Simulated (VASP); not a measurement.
The system is NbGaI2.

```xyz
4
Lattice="4.6517 0.0000 0.0000 -2.3259 4.0285 0.0000 0.0000 0.0000 5.9001" Properties=species:S:1:pos:R:3 pbc="T T T"
Nb    0.0000    0.0000    2.9501
Ga    0.0000    0.0000    0.0000
I     0.0000    2.6857    1.5948
I     2.3259    1.3428    4.3053
```

The cell was built by a generator and needn't be a form met in nature.

- Program: VASP 6.6.1
- Task: relaxation of cell and atoms
- Functional: PBE
- Potentials or basis: VASP PAW PBE potentials, release 64 (Nb_sv, Ga_d, I)
- Cutoff: 600 eV
- k mesh: 7 × 7 × 5
- Occupations: gaussian, width 0.05 eV
- Spin: no spin polarisation

At the start: pressure -0.1 GPa; volume 27.64 Å³/atom.

Task: How do energy, volume and symmetry change on relaxing?

Result: Over 11 steps the energy falls by 98.0 meV/atom and the volume is 28.44 Å³/atom (+2.9 %); space group P-3m1 (No. 164, to 0.05 Å).

The path:
```
step  energy change (eV)  largest force (eV/Å)  pressure (GPa)  volume (Å³)
   1              0.0000                0.8517           -0.07       110.57
   2             -0.2083                0.5780            0.04       110.26
   3             -0.3283                0.3295            0.76       109.47
   4             -0.3283                0.3187            0.82       109.41
   5             -0.3500                0.2998           -0.25       112.25
   6             -0.3539                0.2956           -0.81       113.99
   7             -0.3712                0.2212           -0.53       113.63
   8             -0.3870                0.0664            0.08       112.93
   9             -0.3872                0.0446            0.18       112.84
  10             -0.3911                0.0150            0.07       113.35
  11             -0.3921                0.0148           -0.01       113.76
```

Final structure:
```
CELL_PARAMETERS angstrom
4.90775 0.00000 0.00000
-2.45387 4.25023 0.00000
0.00000 0.00000 5.45375
ATOMIC_POSITIONS crystal
Nb 0.00000 0.00000 0.50000
Ga 0.00000 0.00000 0.00000
I 0.33333 0.66667 0.31790
I 0.66667 0.33333 0.68210
```

Time and hardware: the PBE cell relaxation behind this (4 atoms in its input) took 5.6 min on one MPI rank of Intel Xeon 6975P-C (Granite Rapids). Command: `mpirun -np 1 vasp_std > vasp.out`. The host was shared with other jobs.
